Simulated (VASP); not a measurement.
**Hf (space group Im-3m): computed properties**

Method: r2SCAN meta-GGA, VASP's PBE PAW potentials (set 64) (plane waves; VASP).

```json
{
 "space_group": "Im-3m (229)",
 "cell": "a = b = c = 3.535 Å, α = β = γ = 90.00°",
 "volume_per_atom": "22.09 Å³/atom",
 "band gap (over mesh and band path)": "none (metal, semimetal or under 0.01 eV)",
 "density": "13.42 g/cm³",
 "C11": "21.7 GPa",
 "C12": "147 GPa",
 "C44": "53.2 GPa"
}
```

```yaml
crystal:
  lattice:
    - [-1.76749, 1.76749, 1.76749]
    - [1.76749, -1.76749, 1.76749]
    - [1.76749, 1.76749, -1.76749]
  atoms:
    - { symbol: Hf, position: [0.00000, 0.00000, 0.00000] }
```

Finite-difference elastic constants of metals are sensitive to mesh and smearing; shear constants can be off by tens of GPa. Unless said otherwise, spin-orbit coupling is left out, though it shifts the bands of the heavy elements here.

The structure comes from a computed database's Hf entry (Im-3m); it is bcc hafnium, the high-temperature phase, computed here as a static lattice. C11 lies below C12, so this lattice is mechanically unstable against tetragonal shear and is held only by its symmetry. The cell was not relaxed at this level.
